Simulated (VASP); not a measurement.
These are PBE GGA, VASP's PBE PAW potentials (set 64) (plane waves; VASP) values and carry that method's errors.

A VASP calculation is set up with these files.

File POSCAR:
```
TiCo
1
    3.0114220000     0.0000000000     0.0000000000
    0.0000000000     3.0177400000     0.0000000000
    0.0000000000     0.0000000000     3.0244450000
Ti Co
1 1
Direct
  0.0000000000   0.0000000000   0.0000000000
  0.5309000000   0.5000000000   0.5000000000
```

KPOINTS:
```
kpoints
0
G
 11 11 11
0 0 0
```

INCAR:
```
! general
SYSTEM  = TiCo
PREC    = Accurate
ENCUT   = 400   ! plane-wave cut-off (eV)
LREAL   = .FALSE.   ! projection in real space or not
LASPH   = .TRUE.   ! aspherical one-centre terms

! electronic loop
EDIFF   = 1E-6
NELM    = 100
ALGO    = Normal   ! blocked Davidson
LMAXMIX = 4   ! l cut-off of mixed one-centre charges

! smearing
ISMEAR  = 1
SIGMA   = 0.1   ! width (eV)

! functional
GGA     = PE   ! PBE

! ions
ISIF    = 2

! output
LWAVE   = .FALSE.
LCHARG  = .FALSE.
```

POTCAR, in this order: Ti_sv Co (PBE.64 set). Program: vasp_std.

Task: What will the output report for the number of irreducible k-points (NKPTS), number of bands (NBANDS), largest plane-wave count, number of space-group operations, FFT grid (NGX, NGY, NGZ)?

Result: 
```yaml
number of irreducible k-points (NKPTS): 216
number of bands (NBANDS): 14
largest_plane_wave_count: 513
number_of_space_group_operations: 4
FFT grid (NGX, NGY, NGZ): 20 × 20 × 20
```

The compound is TiCo in the CsCl type structure. The cell was not relaxed at this level, atoms are displaced from their ideal sites. The run is not spin-polarised, so no magnetic state was tried. The electron count is odd and the run is not spin-polarised, which forces a metal.
